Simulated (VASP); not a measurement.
IrRu:

```
Ru Ir
1.0
     2.75769    0.00000    0.00000
     0.00000    2.75769    0.00000
     0.00000    0.00000    3.89974
Ru Ir
1 1
Direct
  0.00000 0.00000 0.00000
  0.50000 0.50000 0.50000
```

The cell was built by a generator and needn't be a form met in nature.

```yaml
Program: VASP 6.6.1
Task: relaxation of cell and atoms
Functional: r2SCAN
Dispersion: D4
Potentials_or_basis: VASP PAW PBE potentials, release 64 (Ru_pv, Ir)
Cutoff: 600 eV
k_mesh: 10 × 10 × 7
Occupations: methfessel-paxton, width 0.1 eV
Spin: no spin polarisation
```

At the start: pressure -21.5 GPa; volume 14.83 Å³/atom.

Question: Where does the relaxation end?

Answer: Over 11 steps the energy falls by 72.8 meV/atom and the volume is 13.82 Å³/atom (-6.8 %); space group P4/mmm (No. 123, to 0.05 Å).

Step by step:
```csv
step,energy change (eV),largest force (eV/Å),pressure (GPa),volume (Å³)
1,0.0000,0.0000,-21.52,29.66
2,2.0147,0.0000,150.71,21.90
3,-0.1439,0.0000,-2.47,27.84
4,-0.1453,0.0000,-0.74,27.71
5,-0.1454,0.0000,-0.03,27.65
6,-0.1454,0.0000,0.49,27.61
7,-0.1451,0.0000,-1.40,27.76
8,-0.1455,0.0000,-0.16,27.66
9,-0.1455,0.0000,-0.18,27.66
10,-0.1455,0.0000,0.14,27.64
11,-0.1456,0.0000,0.02,27.65
```

Final structure:
```
CELL_PARAMETERS angstrom
2.69022 0.00000 0.00000
0.00000 2.69022 0.00000
0.00000 0.00000 3.82041
ATOMIC_POSITIONS crystal
Ru 0.00000 0.00000 0.00000
Ir 0.50000 0.50000 0.50000
```

Caveat: the PAW data sets were made with another functional, which shifts forces and pressure a little; pairwise dispersion overbinds metals, which lowers pressure and volume.

The r2SCAN+D4 cell relaxation behind this (2 atoms in its input) took 6.6 min (wall time) on one MPI rank of Intel Xeon 6975P-C (Granite Rapids). The command was `mpirun -np 1 vasp_std > vasp.out`. The host was shared with other jobs.
